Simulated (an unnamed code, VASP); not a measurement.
# Cross-check of Mg (0001) between VASP and the unnamed code

Wanted: the spread between two codes on one cell, functional and k mesh. The cell is taken from a series of runs on this material, whose earlier steps may have relaxed, scaled, displaced or heated it; both programs get it as it stands.

Program: the unnamed code. Level of theory: plane waves, with VASP 6.6.1 beside it; HSE06. Results are calculated unless marked as measured.

### 1. The structure

The cell holds 5 atoms: 5 Mg. Cell: a = 3.210 Å, b = 3.210 Å, c = 23.426 Å, α = 90.0°, β = 90.0°, γ = 120.0°. Vacuum lies along c.

### 2. The unnamed code: single point, HSE06

The unnamed code runs on its default PAW (the set named soft_2) files.

With cell and atoms fixed, the geometry can't cause a difference; cores, projectors, grids and the points listed under the comparison can.

Input file input.yaml:

```yaml
crystal:
  lattice:
    - [3.21, 0.0, 0.0]
    - [-1.605, 2.7799415461, 0.0]
    - [0.0, 0.0, 23.42608]
  atoms:
    - { symbol: Mg, position: [0.0, 0.0, 0.2774685308] }
    - { symbol: Mg, position: [0.6666666667, 0.3333333333, 0.3887342654] }
    - { symbol: Mg, position: [0.0, 0.0, 0.5] }
    - { symbol: Mg, position: [0.6666666667, 0.3333333333, 0.6112657346] }
    - { symbol: Mg, position: [0.0, 0.0, 0.7225314692] }
hamiltonian:
  xc: hse06
kpoints:
  mp_grid: { grid: [6, 6, 1] }
scf:
  occupations: { method: fermi_dirac, width: 0.1 }
  convergence: { dr2_threshold: 1.0e-09 }
efield:
  axis: 3
  dipole_correction: true
output:
  write_potential: true
  write_density: true
  volumetric_format: npy
```

On the command line:

```bash
dft run input.yaml --threads 2 --pin off --max-ram 4096MiB --backend cpu --events-out ev --progress --plain --runs-dir out
```

Numbers of over 12 decimals in the logs are rounded to 6 here.

What it wrote:

```text
Engine: dft, aarch64-unknown-linux-gnu
Pseudopotentials: kind: paw
Pseudopotential: Mg, paw, valence charge 10, recommended cutoff 420 eV (normal), Mg.paw
Functional definition: HSE06
  parameter a = 0.25
  parameter omega = 0.11/bohr
  exchange = pbe_x - a*pbe_x_sr(omega) + a*exact_x_sr(omega)
  correlation = pbe_c
Crystal: 5 atoms, lattice volume = 209.045 Å³
Basis set: ecut = 420 eV, 4159 PW (Γ)
Bands: 30, of which v1, the nominal top of the filled ones, is band 25 counted from 1 (24 counted from 0)
Symmetry: 6 space group operations
k-points: 7 of 36 (time reversal used)
Non-local potential: Mg, projectors of the file, l = 0: 3, l = 1: 2, l = 2: 1
PAW form: soft (Blöchl's): semilocal exchange-correlation on the pseudo side does not see the compensation charge
PAW frozen core: Mg, regenerated for the run's functional, and the local potential with it (the file was generated under x = pbe(κ = 0.804, μ = 0.219515), c = pbe(β = 0.066725))
PAW one-centre angular grid: Mg, 110 points (default); XC on 96 Gauss nodes
Initial density: superposition of atomic densities (neutral atoms: chi_scale 0, normalization atom), corrected by the library's trained network
Initial wavefunctions: pseudopotential atomic-orbital guess
Functional: x = pbe(κ = 0.804, μ = 0.219515), c = pbe(β = 0.066725), warm-up for x = pbe(κ = 0.804, μ = 0.219515) + 0.25 (exact − pbe) at short range (hse, ω = 0.207870 Å⁻¹), c = pbe(β = 0.066725); HSE06 as pw.x's `hse` composes it (authors' and Libxc's form: `xc: wpbeh`)
SCF iter   1: F=—  HF=-9618.359875 eV  |F-HF|=—  |Δ(HF+E_count)|=         —  Δρ=1.31e-3  dr2=1.68e-2  ethr=1.77e-3  p=0.000 e·Å  D=3.03e-14 V/Å  ΔV_dip=-0.00 eV  dr2_dipole=5.55e-9  V_vac-E_F(+/−)=3.79/3.79 eV  ⟨swp⟩=13.4  Hψ=1266  notcnv=0  reapply=7
efield: sawtooth ramp at fractional position 0.9500 (placed from the atoms, in the widest stretch of the axis that holds none; the zero of the levels goes with the place), width 0.1000; the density the first Hamiltonian is built on has a dipole p = 0.000 e·Å; the dipole correction subtracts the counter field D = 3.03e-14 V/Å, which shifts the + side's vacuum level by -0.00 eV against the − side's; the planar-averaged density in the ramp window peaks in size at 9.8e-5 e/Å³
preconditioner: auto → none  [metal: Δε(μ)=0.088 eV  Ē_g=4.657 eV  σ=0.100 eV  W_gap=0.22  n_scr=16 (ndim 8)  ℏωp=8.1 eV  f_vac=0.381  D(μ)=2.58/eV (n_scr^D=10)  sad-step TF]
SCF iter   2: F=—  HF=-9618.359180 eV  |F-HF|=—  |Δ(HF+E_count)|=   6.94e-4  Δρ=8.97e-4  dr2=7.92e-3  ethr=3.37e-5  p=0.000 e·Å  D=2.20e-7 V/Å  ΔV_dip=-0.00 eV  dr2_dipole=4.23e-9  V_vac-E_F(+/−)=3.79/3.79 eV  ⟨swp⟩=3.9  Hψ=446  notcnv=0  defer=2  κ⁻¹=1.0e0(r=1)
SCF iter   3: F=—  HF=-9618.358398 eV  |F-HF|=—  |Δ(HF+E_count)|=   7.82e-4  Δρ=2.97e-4  dr2=7.90e-3  ethr=1.58e-5  p=0.000 e·Å  D=2.38e-4 V/Å  ΔV_dip=-0.01 eV  dr2_dipole=1.73e-4  V_vac-E_F(+/−)=3.81/3.82 eV  ⟨swp⟩=4.3  Hψ=465  notcnv=0  defer=1  κ⁻¹=4.9e-2(r=2)
SCF iter   4: F=—  HF=-9618.358045 eV  |F-HF|=—  |Δ(HF+E_count)|=   3.53e-4  Δρ=1.55e-4  dr2=3.04e-3  ethr=1.58e-5  p=-0.001 e·Å  D=-8.74e-4 V/Å  ΔV_dip=0.02 eV  dr2_dipole=2.63e-3  V_vac-E_F(+/−)=3.79/3.77 eV  ⟨swp⟩=2.9  Hψ=409  notcnv=0  κ⁻¹=1.4e-2(r=3)
SCF iter   5: F=—  HF=-9618.358015 eV  |F-HF|=—  |Δ(HF+E_count)|=   2.98e-5  Δρ=1.33e-4  dr2=1.52e-3  ethr=6.08e-6  p=0.001 e·Å  D=6.07e-4 V/Å  ΔV_dip=-0.01 eV  dr2_dipole=1.18e-3  V_vac-E_F(+/−)=3.77/3.78 eV  ⟨swp⟩=2.3  Hψ=399  notcnv=0  κ⁻¹=5.3e-4(r=4)
iter 6 solved again at ethr=1.29e-8 eV; its pass at ethr=3.04e-6 eV (dr2=6.45e-6 eV) is discarded
SCF iter   6: F=—  HF=-9618.357938 eV  |F-HF|=—  |Δ(HF+E_count)|=   7.71e-5  Δρ=4.44e-5  dr2=7.24e-6  ethr=1.29e-8  p=0.000 e·Å  D=1.26e-5 V/Å  ΔV_dip=-0.00 eV  dr2_dipole=1.35e-7  V_vac-E_F(+/−)=3.77/3.77 eV  ⟨swp⟩=4.7  Hψ=894  notcnv=0  κ⁻¹=3.2e-4(r=5)
SCF iter   7: F=—  HF=-9618.357946 eV  |F-HF|=—  |Δ(HF+E_count)|=   7.98e-6  Δρ=2.37e-5  dr2=1.40e-5  ethr=1.29e-8  p=-0.000 e·Å  D=-1.53e-4 V/Å  ΔV_dip=0.00 eV  dr2_dipole=1.14e-6  V_vac-E_F(+/−)=3.77/3.76 eV  ⟨swp⟩=4.4  Hψ=473  notcnv=0  κ⁻¹=3.2e-4(r=6)
SCF iter   8: F=—  HF=-9618.357947 eV  |F-HF|=—  |Δ(HF+E_count)|=   1.29e-7  Δρ=1.25e-5  dr2=1.60e-6  ethr=1.29e-8  p=0.000 e·Å  D=5.36e-5 V/Å  ΔV_dip=-0.00 eV  dr2_dipole=6.36e-8  V_vac-E_F(+/−)=3.76/3.77 eV  ⟨swp⟩=3.9  Hψ=438  notcnv=0  κ⁻¹=2.5e-5(r=7)
SCF iter   9: F=—  HF=-9618.357948 eV  |F-HF|=—  |Δ(HF+E_count)|=   1.63e-6  Δρ=6.85e-6  dr2=1.74e-7  ethr=3.20e-9  p=-0.000 e·Å  D=-1.29e-5 V/Å  ΔV_dip=0.00 eV  dr2_dipole=9.23e-10  V_vac-E_F(+/−)=3.77/3.77 eV  ⟨swp⟩=4.0  Hψ=436  notcnv=0  κ⁻¹=9.9e-6(r=8)
[...]
SCF 2 stopped early in 11 iterations: F = -9619.655516 eV  dr2 = 9.76e-7
hybrid outer 1: dexx = +5.200e-3 eV, tail = 7.66e-5 eV
Exchange kernel: α = 0.2500, screened, ω = 0.2079 Å⁻¹, Wigner–Seitz truncation, v(0) = 1044.6146 eV·Å³, q-mesh 6×6×1, nearest image of the exchange supercell L = 19.26 Å, pair-density grid 15×15×96, without the augmentation charges, whose exchange is taken in its separable form by FFT convolution over the k-point mesh (sized by the pseudopotential files, 20×20×160 at the most), smooth part of the exact exchange by density-matrix convolution
Frozen-core exchange: fock
[...]
efield: sawtooth ramp at fractional position 0.9500 (kept from the solve that this one continues, or follows in the run), width 0.1000; the density the first Hamiltonian is built on has a dipole p = -0.000 e·Å; the dipole correction subtracts the counter field D = -4.81e-6 V/Å, which shifts the + side's vacuum level by +0.00 eV against the − side's; the planar-averaged density in the ramp window peaks in size at 4.7e-5 e/Å³
preconditioner: auto → none  [metal: Δε(μ)=0.140 eV  Ē_g=5.295 eV  σ=0.100 eV  W_gap=0.33  n_scr=16 (ndim 8)  ℏωp=8.1 eV  f_vac=0.385  D(μ)=2.47/eV (n_scr^D=10)]
SCF iter   2: F=—  HF=-9619.655077 eV  |F-HF|=—  |Δ(HF+E_count)|=   9.78e-7  Δρ=1.07e-5  dr2=6.95e-6  ethr=2.23e-9  p=-0.000 e·Å  D=-2.35e-6 V/Å  ΔV_dip=0.00 eV  dr2_dipole=5.80e-8  V_vac-E_F(+/−)=3.82/3.82 eV  ⟨swp⟩=4.3  Hψ=696  notcnv=0  κ⁻¹=1.0e0(r=1)
SCF iter   3: F=—  HF=-9619.655077 eV  |F-HF|=—  |Δ(HF+E_count)|=   2.67e-7  Δρ=8.35e-6  dr2=4.08e-6  ethr=2.23e-9  p=0.000 e·Å  D=2.94e-5 V/Å  ΔV_dip=-0.00 eV  dr2_dipole=2.00e-6  V_vac-E_F(+/−)=3.82/3.82 eV  ⟨swp⟩=3.6  Hψ=416  notcnv=0  κ⁻¹=5.4e-2(r=2)
SCF iter   4: F=—  HF=-9619.655078 eV  |F-HF|=—  |Δ(HF+E_count)|=   1.37e-6  Δρ=1.73e-5  dr2=5.14e-5  ethr=2.23e-9  p=-0.000 e·Å  D=-1.37e-4 V/Å  ΔV_dip=0.00 eV  dr2_dipole=4.48e-5  V_vac-E_F(+/−)=3.82/3.82 eV  ⟨swp⟩=2.7  Hψ=402  notcnv=0  κ⁻¹=2.6e-3(r=3)
iter 5 solved again at ethr=4.94e-11 eV; its pass at ethr=2.23e-9 eV (dr2=2.47e-8 eV) is discarded
SCF iter   5: F=—  HF=-9619.655077 eV  |F-HF|=—  |Δ(HF+E_count)|=   1.56e-6  Δρ=2.21e-6  dr2=1.36e-7  ethr=4.94e-11  p=-0.000 e·Å  D=-4.32e-6 V/Å  ΔV_dip=0.00 eV  dr2_dipole=1.66e-12  V_vac-E_F(+/−)=3.82/3.82 eV  ⟨swp⟩=3.4  Hψ=824  notcnv=0  κ⁻¹=1.7e-4(r=4)
SCF iter   6: F=—  HF=-9619.655077 eV  |F-HF|=—  |Δ(HF+E_count)|=   5.68e-7  Δρ=3.49e-6  dr2=6.93e-8  ethr=4.94e-11  p=0.000 e·Å  D=8.21e-6 V/Å  ΔV_dip=-0.00 eV  dr2_dipole=2.45e-9  V_vac-E_F(+/−)=3.82/3.82 eV  ⟨swp⟩=4.3  Hψ=724  notcnv=0  κ⁻¹=1.7e-4(r=4)
SCF iter   7: F=—  HF=-9619.655077 eV  |F-HF|=—  |Δ(HF+E_count)|=   5.16e-9  Δρ=1.41e-6  dr2=7.43e-8  ethr=4.94e-11  p=-0.000 e·Å  D=-1.26e-5 V/Å  ΔV_dip=0.00 eV  dr2_dipole=5.45e-9  V_vac-E_F(+/−)=3.82/3.82 eV  ⟨swp⟩=4.0  Hψ=458  notcnv=0  κ⁻¹=1.3e-4(r=5)
SCF iter   8: F=—  HF=-9619.655077 eV  |F-HF|=—  |Δ(HF+E_count)|=   9.92e-9  Δρ=4.19e-7  dr2=4.98e-9  ethr=4.94e-11  p=0.000 e·Å  D=2.72e-6 V/Å  ΔV_dip=-0.00 eV  dr2_dipole=1.41e-10  V_vac-E_F(+/−)=3.82/3.82 eV  ⟨swp⟩=3.6  Hψ=435  notcnv=0  κ⁻¹=9.9e-6(r=6)
SCF iter   9: F=—  HF=-9619.655077 eV  |F-HF|=—  |Δ(HF+E_count)|=   1.53e-8  Δρ=6.40e-7  dr2=2.72e-9  ethr=4.02e-12  p=0.000 e·Å  D=4.85e-7 V/Å  ΔV_dip=-0.00 eV  dr2_dipole=3.73e-11  V_vac-E_F(+/−)=3.82/3.82 eV  ⟨swp⟩=4.0  Hψ=465  notcnv=0  κ⁻¹=9.9e-6(r=6)
SCF iter  10: F=-9619.655077 eV  HF=-9619.655077 eV  |F-HF|=2.36e-11  |Δ(HF+E_count)|=  5.29e-10  Δρ=2.44e-7  dr2=2.83e-10  ethr=4.02e-12  p=-0.000 e·Å  D=-5.58e-7 V/Å  ΔV_dip=0.00 eV  dr2_dipole=1.10e-12  V_vac-E_F(+/−)=3.82/3.82 eV  ⟨swp⟩=3.1  Hψ=430  notcnv=0
SCF 3 converged in 10 iterations: F = -9619.655077 eV  dr2 = 2.83e-10
hybrid outer 2: dexx = +6.448e-7 eV, tail = 2.59e-8 eV, Δε = 1.33e-3 eV (about 4.71e-5 eV left of the loop's levels)
WARN: The output density's exchange-correlation potential varies sharply where the density is thin. Do not read a vacuum level from v_tot or v_xc, or from such a field of the output density. On a cell that repeats whose density bears no net charge and no dipole along the vacuum's axis use v_es (v_loc + v_h of the components); under efield.dipole_correction with no amplitude use v_es + v_field, which holds any externa [...]
hybrid SCF converged: 2 outer / 21 inner (+12 warm-up), last move |dexx| = 6.45e-7 eV, tail = 2.59e-8 eV
Stability not checked: this state was not tested for a lower state beside it, because the functional holds exact exchange (a hybrid, or Hartree-Fock), whose exchange loop this test does not read (fock_operator; see scf.lower_state_search)
Free energy (F): -9619.655077 eV
Frozen-core exchange: fock
Harris-Foulkes:  -9619.655077 eV  (|F-HF|=2.36e-11)
Internal energy: -9619.579280 eV  (E = F + TS)
E sigma→0 (E₀):  -9619.617179 eV
Entropy (-TS):   -0.075797 eV (-15.159 meV/atom)
Fermi energy:    1.437479 eV
Dipole field:    D = 0.000001 V/Å  (p = 0.000001 e·Å, saw-weighted, corrected)
Work function:   Φ+ = 3.8177 eV   Φ− = 3.8177 eV
Levels:          The Fermi level and band energies are counted from a zero that moves with the ramp; work functions are not
Vacuum region:   at the solve's end the planar-averaged density reaches 4.66e-5 e/Å³ inside the ramp window [0.9073, 0.0927] (bound 1e-5 e/Å³)
--- Per-component energies (eV) ---
  E_band       = -2166.363709
  E_kinetic    = 372.398024
  E_local      = -28389.190475  (includes V_loc(G=0)·N_el)
  E_nonlocal   = 475.440363
  E_hartree    = 12934.461697
  E_xc         = -115.691456
  E_vxc        = -147.152167  (∫ρ·V_xc dr)
  E_exx        = -254.231546  (= α·E_x^exact, valence–valence)
  E_paw        = -1232.740206  (= ΣΔE_a)
  E_vpaw       = 161.680370  (= ΣTr[D̂ρ^β])
  E_aug_tail   = -0.000017  (compensation charges beyond the density's cutoff)
  E_efield     = 0.000000  (sawtooth field / dipole correction)
  E_vefield    = 0.000000  (∫n·V_field dr)
  E_ewald      = 6590.148742
  E_core_change = -0.174406  (= ΣΔE_core)
  E_smearing   = -0.075797  (= −TS)
  E_closure    = 0.000000  (closes the sum)
  Σ components = -9619.655077   (vs F -9619.655077, Δ=0.00e0)
--- Band table (eV; the first three rows and the last of 7) ---
  k-point 0: bands = [... 21 lower, -5.6870, -4.6520, -3.2390, -1.4762, 0.1887, 2.4223, 4.0894, 4.8162]
  k-point 1: bands = [... 21 lower, -5.0623, -4.0290, -2.6180, -0.8564, 0.7842, 2.9710, 4.6210, 5.3514]
  k-point 2: bands = [... 21 lower, -3.1989, -2.1774, -0.7898, 0.9097, 2.5134, 3.3822, 3.9301, 4.7700]
  k-point 6: bands = [... 21 lower, 1.0107, 1.0581, 1.3475, 1.5342, 1.6768, 2.0204, 2.4528, 3.5140]
  guard bands above this table: 1 of the run's 30 bands, where the rule asks 3: the bands that hold charge and the lowest empty level above them stay in the table. The solve was not asked for them (output.publish_guard_bands: true or output.eigenvalues: true publishes all)
```

The job ended after 63 s (2 threads of Arm Neoverse N1, shared host; peak memory 1.7 GiB).

In the SCF lines HF is the Harris–Foulkes energy and dr2 the Hartree energy of the density residual, in eV; the loop may stop once dr2 is under the threshold and the program's other checks hold. Hψ counts applications of the Hamiltonian.

[end of part 1 of 2]

[Lines on the potential files, build, host, timing and source positions are cut from VASP's logs without a mark.]

[Logs are printed without paths, hosts, clocks, repeated set-up lines and the standing remarks that a program may print on its own settings, such as how far it seeks lower states.]

[Hosts, paths, dates, database ids (printed as entryN), source tags and the programs' standing remarks are cut or masked in the printed files.]

[VASP runs that did not converge can be left out without a line of their own.]
